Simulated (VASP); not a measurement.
Elastic constants (GPa) of a crystal from LDA (Ceperley-Alder, Perdew-Zunger), VASP's LDA PAW potentials (set 64) in VASP:

```csv
,xx,yy,zz,yz,xz,xy
xx,87.9,8.9,18.8,0.0,0.0,0.0
yy,8.9,185.9,15.6,0.0,0.0,0.0
zz,18.8,15.6,95.2,0.0,0.0,0.0
yz,0.0,0.0,0.0,25.8,0.0,0.0
xz,0.0,0.0,0.0,0.0,28.8,0.0
xy,0.0,0.0,0.0,0.0,0.0,18.2
```

Question: Work out the Voigt, Reuss and Hill moduli, Young's modulus and Poisson's ratio.

Answer: All eigenvalues are positive (smallest 18.2 GPa), so the crystal is stable. K_V = (C11+C22+C33+2(C12+C13+C23))/9 = (369.0 + 2×43.3)/9 = 50.6 GPa; G_V = (369.0 − 43.3 + 3×72.8)/15 = 36.3 GPa. From the compliances, K_R = 46.5 GPa and G_R = 29.2 GPa. Hill: K = 48.6 GPa, G = 32.8 GPa, E = 9KG/(3K+G) = 80.2 GPa, ν = (3K−2G)/(2(3K+G)) = 0.225. K/G = 1.48, below Pugh's 1.75; universal anisotropy A^U = 1.29.

Question: With a density of 1.46 g/cm³, what are the mean sound speeds?

Answer: v_l = √((K+4G/3)/ρ) = 7.95 km/s and v_t = √(G/ρ) = 4.74 km/s. The crystal is LiC (space group Immm), orthorhombic.

The structure comes from a computed database's LiC entry (Immm); how it stands against other phases isn't given here. It was relaxed first, which changed the volume by -6 %.
